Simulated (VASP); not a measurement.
These are PBE GGA, VASP's PBE PAW potentials (set 64) (plane waves; VASP) values and carry that method's errors.

VASP ran on this input.

File POSCAR:
```
Eu
1
   -2.2332130731     2.2332130731     2.2276439632
    2.2332130731    -2.2332130731     2.2276439632
    2.2220748533     2.2220748533    -2.2276439632
Eu
1
Direct
  0.0000000000   0.0000000000   0.0000000000
```

**INCAR**
```
EDIFF = 1E-7
NELM = 100   ! most electronic steps
ALGO = Normal   ! blocked Davidson
ISIF = 2   ! forces and stress, cell fixed
LREAL = F   ! projection in real space or not
LWAVE = F
LMAXMIX = 6
ISMEAR = 1
LASPH = T   ! aspherical one-centre terms
PREC = Accurate
GGA = PE   ! PBE
SYSTEM = Eu
LCHARG = F
SIGMA = 0.1   ! width (eV)
ENCUT = 480   ! plane-wave cut-off (eV)
```

**KPOINTS**
```
Automatic mesh
0
Gamma
10 10 10
0 0 0
```

POTCAR, in this order: Eu_2 (PBE.64 set). Program: vasp_std.

Output of the run:

File OSZICAR:
```
       N       E                     dE             d eps       ncg     rms          rms(c)
DAV:   1     0.864291113887E+01    0.86429E+01   -0.36988E+03  2864   0.770E+02
DAV:   2    -0.169253462682E+01   -0.10335E+02   -0.10191E+02  4064   0.105E+02
DAV:   3    -0.183827957287E+01   -0.14574E+00   -0.13890E+00  3624   0.894E+00
DAV:   4    -0.183991095773E+01   -0.16314E-02   -0.16307E-02  4464   0.130E+00
DAV:   5    -0.183991543932E+01   -0.44816E-05   -0.44818E-05  3712   0.521E-02    0.686E+00
DAV:   6    -0.185279223986E+01   -0.12877E-01   -0.15242E-03  4376   0.434E-01    0.409E+00
DAV:   7    -0.186015802331E+01   -0.73658E-02   -0.36823E-03  4024   0.635E-01    0.565E-02
DAV:   8    -0.186018108972E+01   -0.23066E-04   -0.11798E-04  4592   0.908E-02    0.179E-02
DAV:   9    -0.186018672298E+01   -0.56333E-05   -0.78255E-06  4464   0.238E-02    0.577E-03
DAV:  10    -0.186018653678E+01    0.18620E-06   -0.13710E-06  4112   0.914E-03    0.158E-03
DAV:  11    -0.186018661910E+01   -0.82324E-07   -0.24722E-08  2352   0.142E-03
   1 F= -.18601866E+01 E0= -.18601983E+01  d E =0.351491E-04
```

OUTCAR:
```
------------------------ aborting loop because EDIFF is reached ----------------------------------------
  FORCE on cell =-STRESS in cart. coord.  units (eV):
  Direction    XX          YY          ZZ          XY          YZ          ZX
  --------------------------------------------------------------------------------------
  Total        0.0009448      0.0009448      0.0010727      0.0209374      0.0000000      0.0000000
  in kB        0.0342332      0.0342332      0.0388686      0.7586446      0.0000000      0.0000000
  external PRESSURE =       0.0357783 kB  Pullay stress =       0.0000000 kB
  volume of cell :       44.22
      direct lattice vectors                 reciprocal lattice vectors
    -2.233213073  2.233213073  2.227643963     0.000561134  0.224453788  0.224452385
     2.233213073 -2.233213073  2.227643963     0.224453788  0.000561134  0.224452385
     2.222074853  2.222074853 -2.227643963     0.225014922  0.225014922  0.000000000
 POSITION                                       TOTAL-FORCE (eV/Angst)
 -----------------------------------------------------------------------------------
      0.00000      0.00000      0.00000         0.000000      0.000000     -0.000000
 -----------------------------------------------------------------------------------
    total drift:                               -0.000000      0.000000      0.000000
  FREE ENERGIE OF THE ION-ELECTRON SYSTEM (eV)
  ---------------------------------------------------
  free  energy   TOTEN  =        -1.8601866191 eV

  energy  without entropy=       -1.8602217682  energy(sigma->0) =       -1.86019834
```
(Selected blocks of OUTCAR.)

The 4f electrons are frozen in the core of the lanthanide potential, so 4f levels, which can set the real gap, and their magnetism are missing.

The compound is Eu in the bcc structure. This cell was strained or had an atom moved on purpose.
